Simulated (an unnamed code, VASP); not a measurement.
# ZrPtSe2S2 (1T-ZrSSe under 1T-PtSSe, AB): VASP beside the unnamed code

One calculation is typed for both programs; each brings its own data sets. How far apart do they land? Of the first pair: The structure shown is the start of the unnamed-code relaxation below; VASP solves that cell, so the two are compared at the walk's first step.

Method: plane waves, with VASP 6.6.1 beside it; PBE with D3(BJ), in the unnamed code.

### 1. The structure

The cell holds 6 atoms: 2 Se, 1 Zr, 2 S and 1 Pt. Cell: a = 3.700 Å, b = 3.700 Å, c = 47.975 Å, α = 90.0°, β = 90.0°, γ = 120.0°. Vacuum lies along c.

### 2. The unnamed code: relaxation, PBE with D3(BJ)

The unnamed code runs on its default PAW (the set named soft_2) files.

The two programs are compared at the cell with which this relaxation starts, whose forces are those of its first step.

The input, input.yaml:

```yaml
crystal:
  lattice:
    - [3.7, 0.0, 0.0]
    - [-1.85, 3.204293994, 0.0]
    - [0.0, 0.0, 47.9746654271]
  atoms:
    - { symbol: Se, position: [0.6666666667, 0.3333333333, 0.4116756172] }
    - { symbol: Zr, position: [0.0, 0.0, 0.4486676568] }
    - { symbol: S, position: [0.3333333333, 0.6666666667, 0.4805089848] }
    - { symbol: Se, position: [0.0, 0.0, 0.5440842067] }
    - { symbol: Pt, position: [0.3333333333, 0.6666666667, 0.5696806427] }
    - { symbol: S, position: [0.6666666667, 0.3333333333, 0.5883243828] }
  periodic: [true, true, false]
kpoints:
  mp_grid: { grid: [12, 12, 1] }
hamiltonian:
  xc: pbe
  dispersion: d3bj
scf:
  occupations: { method: fermi_dirac, width: 0.05 }
  convergence: { dr2_threshold: 1.0e-09 }
relax:
  f_tol: 0.004
  max_steps: 90
  cell: {}
output:
  write_potential: true
  write_density: true
  volumetric_format: npy
```

On the command line:

```sh
$ dft run input.yaml --threads 2 --pin off --max-ram 3072MiB --backend cpu --events-out ev --progress --plain --runs-dir out
```

Numbers of over 12 decimals in the logs are rounded to 6 here.

Log:

```text
Warning: relax.cell: scf.convergence.dr2_threshold = 1e-9 eV is looser than the 1.75791586682e-10 eV advised for a relaxation that steers and ends on the stress (1e-10 eV for each atom of the cell: 6, times the square of relax.cell.stress_2d_tol = 0.05 N/m over 18.5 Å (the atoms' height at the walk's start and 5 Å past either face), 2.706e-2 GPa, over a crystal's default 0.05). What an SCF threshold leaves in a stress goes as its square root, and in the free energy as the threshold itself, and one threshold admits the most on a small cell: [figures from the program's tests cut] Set scf.convergence.dr2_threshold to 1.75791586682e-10 eV or tighter. [rest of the remark cut]
Engine: dft, x86_64-unknown-linux-gnu
Pseudopotentials: kind: paw
Pseudopotential: Se, paw, valence charge 16, recommended cutoff 420 eV (normal), Se.paw
Pseudopotential: Zr, paw, valence charge 12, recommended cutoff 420 eV (normal), Zr.paw
Pseudopotential: S, paw, valence charge 6, recommended cutoff 420 eV (normal), S.paw
Pseudopotential: Pt, paw, valence charge 18, recommended cutoff 420 eV (normal), Pt.paw
Functional definition: PBE
  parameter kappa = 0.804
  parameter beta = 0.066725
  exchange = pbe_x(kappa = kappa, mu = beta*pi^2/3)
  correlation = pbe_c(beta = beta)
Crystal: 6 atoms, lattice volume = 568.782 Å³
Basis set: ecut = 420 eV, 11165 PW (Γ), exchange–correlation on 50×50×648 points (8 copies of the dense FFT grid, shifted against one another)
Bands: 45, of which v1, the nominal top of the filled ones, is band 37 counted from 1 (36 counted from 0)
Symmetry: 6 space group operations
Space group: P3m1 (ITA 156), of the structure as read, at distance tolerance 8.3e-5 Å
k-points: 19 of 144 (time reversal used)
Non-local potential: Se, projectors of the file, l = 0: 2, l = 1: 2, l = 2: 3, l = 3: 1
Non-local potential: Zr, projectors of the file, l = 0: 3, l = 1: 2, l = 2: 2, l = 3: 2
Non-local potential: S, projectors of the file, l = 0: 2, l = 1: 2, l = 2: 2
Non-local potential: Pt, projectors of the file, l = 0: 3, l = 1: 2, l = 2: 2, l = 3: 1
PAW form: soft (Blöchl's): semilocal exchange-correlation on the pseudo side does not see the compensation charge
PAW one-centre angular grid: Se, 590 points (default); XC on 64 Gauss nodes
PAW one-centre angular grid: Zr, 590 points (default); XC on 64 Gauss nodes
PAW one-centre angular grid: S, 110 points (default); XC on 64 Gauss nodes
PAW one-centre angular grid: Pt, 590 points (default); XC on 64 Gauss nodes
Initial density: superposition of atomic densities (neutral atoms: chi_scale 0, normalization atom), corrected by the library's trained network
Initial wavefunctions: pseudopotential atomic-orbital guess
Functional: x = pbe(κ = 0.804, μ = 0.219515), c = pbe(β = 0.066725)
SCF iter   1: F=—  HF=-29455.870392 eV  |F-HF|=—  |Δ(HF+E_count)|=         —  Δρ=1.91e-3  dr2=1.37e-1  ethr=1.77e-3  ⟨swp⟩=15.7  Hψ=5491  notcnv=0  defer=6
preconditioner: auto → LDOS  [insulator: Δε(μ)=0.297 eV  Ē_g=8.297 eV  σ=0.050 eV  W_gap=0.90  n_scr=28 (ndim 8)  ℏωp=9.6 eV  f_vac=0.750  D(μ)=0.10/eV (n_scr^D=2)  ε∞_Penn≈2.3  β→1.0]
SCF iter   2: F=—  HF=-29455.933240 eV  |F-HF|=—  |Δ(HF+E_count)|=   6.28e-2  Δρ=3.68e-3  dr2=7.46e-1  ethr=1.85e-4  ⟨swp⟩=4.6  Hψ=2200  notcnv=0  defer=28  recentre
SCF iter   3: F=—  HF=-29455.858204 eV  |F-HF|=—  |Δ(HF+E_count)|=   7.50e-2  Δρ=8.88e-4  dr2=5.11e-2  ethr=1.85e-4  ⟨swp⟩=3.7  Hψ=1472  notcnv=0  defer=28
SCF iter   4: F=—  HF=-29455.854302 eV  |F-HF|=—  |Δ(HF+E_count)|=   3.90e-3  Δρ=3.87e-4  dr2=2.74e-3  ethr=6.90e-5  ⟨swp⟩=2.0  Hψ=1259  notcnv=0  defer=29
SCF iter   5: F=—  HF=-29455.854124 eV  |F-HF|=—  |Δ(HF+E_count)|=   1.77e-4  Δρ=1.37e-4  dr2=9.61e-4  ethr=3.70e-6  ⟨swp⟩=2.9  Hψ=1466  notcnv=0  defer=29
SCF iter   6: F=—  HF=-29455.854056 eV  |F-HF|=—  |Δ(HF+E_count)|=   6.82e-5  Δρ=5.96e-5  dr2=1.12e-4  ethr=1.30e-6  ⟨swp⟩=2.4  Hψ=1092  notcnv=0  defer=29
SCF iter   7: F=—  HF=-29455.854056 eV  |F-HF|=—  |Δ(HF+E_count)|=   4.57e-7  Δρ=2.17e-5  dr2=6.05e-6  ethr=1.52e-7  ⟨swp⟩=2.9  Hψ=1340  notcnv=0  defer=29
SCF iter   8: F=—  HF=-29455.854288 eV  |F-HF|=—  |Δ(HF+E_count)|=   2.32e-4  Δρ=8.13e-6  dr2=1.55e-6  ethr=8.18e-9  ⟨swp⟩=3.1  Hψ=1653  notcnv=0  defer=29
SCF iter   9: F=—  HF=-29455.854288 eV  |F-HF|=—  |Δ(HF+E_count)|=   2.21e-7  Δρ=3.35e-6  dr2=9.21e-8  ethr=2.10e-9  ⟨swp⟩=2.3  Hψ=1216  notcnv=0  defer=29
[...]
relax step   7: F+E_penalty+E_count = -29456.51585125 eV  Δ(F+E_penalty+E_count) = -1.495e-5 eV  max|allowed force component| = 1.274e-3 eV/Å  Δτ_max = 0.0013 Å  P = -0.007 N/m  Ω = 556.450 Å³  energy of the carried Pulay correction = +4.358e-4 eV  fix = [c, alpha, beta]  reactions: c -0.000 N/m  (8 SCF iters, accepted)
Initial wavefunctions: pseudopotential atomic-orbital guess (no wavefunctions were taken with the density)
iter 1 solved again at ethr=1.18e-7 eV; its pass at ethr=3.10e-3 eV (dr2=8.76e-5 eV) is discarded
SCF iter   1: F=—  HF=-29456.515163 eV  |F-HF|=—  |Δ(HF+E_count)|=         —  Δρ=1.52e-5  dr2=2.00e-7  ethr=1.18e-7  ⟨swp⟩=6.2  Hψ=9591  notcnv=0
preconditioner: auto → Resta (q_TF=auto, 1.949 Å⁻¹)  ε∞=2.4  [insulator: Δε(μ)=0.487 eV  Ē_g=8.121 eV  σ=0.050 eV  W_gap=0.98  n_scr=28 (ndim 8)  ℏωp=9.7 eV  f_vac=0.748  D(μ)=0.03/eV (n_scr^D=0)  ε∞_Penn≈2.4  vacuum switching on, ρ_ref=4.8e-3 e/Å³]
SCF iter   2: F=—  HF=-29456.515439 eV  |F-HF|=—  |Δ(HF+E_count)|=   2.76e-4  Δρ=7.40e-6  dr2=4.78e-8  ethr=2.71e-10  ⟨swp⟩=3.8  Hψ=2262  notcnv=0
SCF iter   3: F=—  HF=-29456.515439 eV  |F-HF|=—  |Δ(HF+E_count)|=   5.07e-8  Δρ=1.80e-6  dr2=4.79e-8  ethr=6.47e-11  ⟨swp⟩=2.9  Hψ=1727  notcnv=0
SCF iter   4: F=—  HF=-29456.515439 eV  |F-HF|=—  |Δ(HF+E_count)|=   1.80e-9  Δρ=9.42e-7  dr2=1.98e-8  ethr=6.47e-11  ⟨swp⟩=2.9  Hψ=1252  notcnv=0
SCF iter   5: F=—  HF=-29456.515439 eV  |F-HF|=—  |Δ(HF+E_count)|=  2.26e-10  Δρ=4.44e-7  dr2=1.02e-9  ethr=2.67e-11  ⟨swp⟩=2.3  Hψ=1170  notcnv=0
SCF iter   6: F=-29456.515439 eV  HF=-29456.515439 eV  |F-HF|=5.09e-11  |Δ(HF+E_count)|=  2.15e-10  Δρ=1.77e-7  dr2=1.83e-10  ethr=1.35e-12  ⟨swp⟩=15.5  Hψ=6386  notcnv=0
SCF 8 converged in 6 iterations: F = -29456.515439 eV  dr2 = 1.83e-10
relax step   8: F+E_penalty+E_count = -29456.51543946 eV  Δ(F+E_penalty+E_count) = +4.118e-4 eV  max|allowed force component| = 1.167e-3 eV/Å  Δτ_max = 0.0000 Å  P = -0.009 N/m  Ω = 556.450 Å³  fix = [c, alpha, beta]  reactions: c -0.000 N/m  stress off target by 8.63e-3 N/m on what of the cell is left free  SCF on the basis re-selected at this cell (its energy is not comparable with the rows above)  (6 SCF iters)
basis re-selected at this cell: Δ(F+E_penalty+E_count) = +4.118e-4 eV, ΔP = -0.001 N/m vs the last step (what re-selecting the basis moved, of the pressure what is left beyond the Pulay correction that the steps carried, after the strain that the cell walked since its last selection, with what the two solves' SCF thresholds leave and, on support functions, any second-order correction that the steps lacked; it is no m [...]
WARN: The output density's exchange-correlation potential varies sharply where the density is thin. Do not read a vacuum level from v_tot or v_xc, or from such a field of the output density. On a cell that repeats whose density bears no net charge and no dipole along the vacuum's axis use v_es (v_loc + v_h of the components); under efield.dipole_correction with no amplitude use v_es + v_field, which holds any externa [...]
SCF converged after 6 iterations
Free energy (F): -29456.515439 eV
Harris-Foulkes:  -29456.515439 eV  (|F-HF|=5.09e-11)
Internal energy: -29456.514935 eV  (E = F + TS)
E sigma→0 (E₀):  -29456.515187 eV
Entropy (-TS):   -0.000504 eV (-0.084 meV/atom)
Fermi energy:    -5.737734 eV
--- Per-component energies (eV) ---
  E_band       = -2346.895248
  E_kinetic    = 1420.779462
  E_local      = -368188.551141  (includes V_loc(G=0)·N_el)
  E_nonlocal   = -857.478425
  E_hartree    = 183042.282555
  E_xc         = -827.102238
  E_vxc        = -866.222682  (∫ρ·V_xc dr)
  E_paw        = -17430.302523  (= ΣΔE_a)
  E_vpaw       = 60.010864  (= ΣTr[D̂ρ^β])
  E_aug_tail   = -0.000950  (compensation charges beyond the density's cutoff)
  E_ewald      = 173385.847776
  E_disp       = -1.989452  (pairwise vdW)
  E_smearing   = -0.000504  (= −TS)
  E_closure    = -0.000000  (closes the sum)
  Σ components = -29456.515439   (vs F -29456.515439, Δ=0.00e0)
--- Forces (eV/Å), atoms counted from 1 ---
  atom   1  Se     0.00000000    -0.00000000     0.00026161
  atom   2  Zr    -0.00000000     0.00000000    -0.00051462
  atom   3  S      0.00000000     0.00000000     0.00025736
  atom   4  Se     0.00000000    -0.00000000     0.00018368
  atom   5  Pt    -0.00000000     0.00000000     0.00097551
  atom   6  S     -0.00000000     0.00000000    -0.00116752
  max |Σ_I F_I| component: 3.99e-6 eV/Å
--- 2D stress c σ (N/m, compression-positive) ---
       -0.008631      -0.000000      -0.000000
       -0.000000      -0.008631      -0.000000
       -0.000000      -0.000000      -0.000000
  P = ½ c Tr σ = -0.0086 N/m
--- Band table (eV; the first three rows and the last of 19) ---
  k-point 0: bands = [... 33 lower, -6.2749, -6.2749, -5.9946, -5.9946, -4.7775, -4.7775, -4.0712, -3.0332, ... 4 higher]
  k-point 1: bands = [... 33 lower, -6.2960, -6.2397, -6.2013, -6.1297, -4.7105, -4.4922, -3.9268, -3.4622, ... 4 higher]
  k-point 2: bands = [... 33 lower, -6.6510, -6.2724, -6.1495, -6.0939, -4.8497, -4.2513, -4.0047, -3.5770, ... 4 higher]
  k-point 18: bands = [... 33 lower, -8.1256, -7.9961, -7.0486, -6.8361, -4.4434, -4.0603, -3.7661, -3.5213, ... 4 higher]
  the weakly bound empty levels are not read free of the cell's end (no_gap_told)
--- Relaxed structure (7 steps of the walk, 7 accepted, 1 SCFs on fresh bases) ---
  F+E_penalty+E_count = -29456.51543946 eV   max|allowed force component| = 1.167e-3 eV/Å   (the final SCF, on the basis selected at the relaxed cell)
  cell:  # Å, volume = 556.4498 Å³
    - [3.659668, 0.0, 0]
    - [-1.829834, 3.169366, 0]
    - [0, 0, 47.9746654271]
  atoms:
    - { symbol: Se, position: [0.666667, 0.333333, 0.414625] }
    - { symbol: Zr, position: [6.286063291144131e-19, 0, 0.449323] }
    - { symbol: S, position: [0.333333, 0.666667, 0.478885] }
    - { symbol: Se, position: [-3.9495121965392595e-18, 0, 0.539969] }
    - { symbol: Pt, position: [0.333333, 0.666667, 0.567574] }
    - { symbol: S, position: [0.666667, 0.333333, 0.592566] }
```

Wall time 8.9 min (2 threads of Intel Xeon at 2.50GHz (Skylake/Cascade Lake), shared host); peak memory 1 GiB.

### 3. VASP: single point, PBE with D3(BJ), start cell, pair 1

The same cell, functional, mesh and smearing now go to VASP, with its own data sets.

Lines of VASP's logs that name or quote its potential files are left out.

The input, INCAR:

```
SYSTEM = ZrPtSe2S2
PREC = Accurate
ENCUT = 400
EDIFF = 1E-06
NELM = 120
ISMEAR = -1
SIGMA = 0.05
LREAL = .FALSE.
ALGO = Normal
GGA = PE
IVDW = 12
NBANDS = 29
LASPH = .TRUE.
LORBIT = 11
LWAVE = .FALSE.
LCHARG = .FALSE.
ISIF = 2
LDIPOL = .TRUE.
IDIPOL = 3
DIPOL = 0.5 0.5 0.507
LVHAR = .TRUE.
GGA_COMPAT = .FALSE.
EFERMI = MIDGAP
NELMDL = -8
KPAR = 2
```

The input, POSCAR:

```
ZrPtSe2S2
1.0
    3.7000000000      0.0000000000      0.0000000000
   -1.8500000000      3.2042940000      0.0000000000
    0.0000000000      0.0000000000     47.9746650000
Se Zr S Pt
2 1 2 1
Direct
    0.6666666667      0.3333333333      0.4116756209
    0.0000000000      0.0000000000      0.5440842161
    0.0000000000      0.0000000000      0.4486676666
    0.3333333333      0.6666666667      0.4805089937
    0.6666666667      0.3333333333      0.5883243791
    0.3333333333      0.6666666667      0.5696806429
```

The input, KPOINTS:

```
Automatic mesh
0
Gamma
12 12 1
0 0 0
```

PAW data sets: Se, Zr_sv, S and Pt (PBE family, release 64).

On the command line:

```sh
$ mpirun -np 2 vasp_std
```

Log:

```text
[banner, memory and clock lines left out]
running    2 mpi-ranks, on    1 nodes
 distrk:  each k-point on    1 cores,    2 groups
 distr:  one band on    1 cores,    1 groups

 POSCAR found type information on POSCAR SeZrS Pt
 POSCAR found :  4 types and       6 ions
 LDA part: xc-table for (Slater+PW92), standard interpolation
 POSCAR, INCAR and KPOINTS ok, starting setup
 FFT: planning ... GRIDC
 FFT: planning ... GRID_SOFT
 FFT: planning ... GRID
 WAVECAR not read
 entering main loop
       N       E                     dE             d eps       ncg     rms          rms(c)
DAV:   1     0.338266723561E+03    0.33827E+03   -0.15454E+04  1374   0.954E+02
DAV:   2     0.938462850331E+01   -0.32888E+03   -0.32122E+03  1601   0.223E+02
DAV:   3    -0.359596522094E+02   -0.45344E+02   -0.44709E+02  1631   0.827E+01
DAV:   4    -0.377871734241E+02   -0.18275E+01   -0.18028E+01  1695   0.164E+01
DAV:   5    -0.378488727923E+02   -0.61699E-01   -0.61564E-01  1612   0.216E+00
DAV:   6    -0.378501515893E+02   -0.12788E-02   -0.12782E-02  1549   0.377E-01
DAV:   7    -0.378502069476E+02   -0.55358E-04   -0.55350E-04  1732   0.652E-02
DAV:   8    -0.378502092023E+02   -0.22547E-05   -0.22547E-05  1477   0.133E-02    0.219E+01
DAV:   9    -0.349871155712E+02    0.28631E+01   -0.14015E+01  1200   0.238E+01    0.126E+01
DAV:  10    -0.349097491777E+02    0.77366E-01   -0.52310E+00  1317   0.124E+01    0.548E+00
DAV:  11    -0.347018658379E+02    0.20788E+00   -0.10435E+00  1425   0.680E+00    0.159E+00
DAV:  12    -0.346685607843E+02    0.33305E-01   -0.26846E-01  1606   0.326E+00    0.945E-01
DAV:  13    -0.346684728666E+02    0.87918E-04   -0.99079E-02  1338   0.186E+00    0.544E-01
DAV:  14    -0.346667532188E+02    0.17196E-02   -0.59602E-02  1414   0.149E+00    0.347E-01
[...]
DAV:  22    -0.346626812273E+02   -0.11577E-03   -0.16234E-05  1277   0.145E-02    0.379E-03
DAV:  23    -0.346627216832E+02   -0.40456E-04   -0.65347E-06  1196   0.798E-03    0.315E-03
DAV:  24    -0.346627503300E+02   -0.28647E-04   -0.22449E-06   982   0.488E-03    0.171E-03
DAV:  25    -0.346627669888E+02   -0.16659E-04   -0.46607E-07   842   0.267E-03    0.125E-03
DAV:  26    -0.346627753127E+02   -0.83240E-05   -0.16027E-07   736   0.134E-03    0.882E-04
DAV:  27    -0.346627843061E+02   -0.89934E-05   -0.30221E-07   814   0.213E-03    0.575E-04
DAV:  28    -0.346627879156E+02   -0.36094E-05   -0.87038E-08   711   0.109E-03    0.540E-04
DAV:  29    -0.346627888563E+02   -0.94072E-06   -0.25794E-08   701   0.514E-04
   1 F= -.36591938E+02 E0= -.36588604E+02  d E =-.666725E-02
```

Hardware: 2 MPI ranks of AMD EPYC 7571, shared host.

(Continued in part 2 of 2.)

[Lines on the potential files, build, host, timing and source positions are cut from VASP's logs without a mark.]

[Logs are printed without paths, hosts, clocks, repeated set-up lines and the standing remarks that a program may print on its own settings, such as how far it seeks lower states.]

[Hosts, paths, dates, database ids (printed as entryN), source tags and the programs' standing remarks are cut or masked in the printed files.]

[VASP runs that did not converge can be left out without a line of their own.]
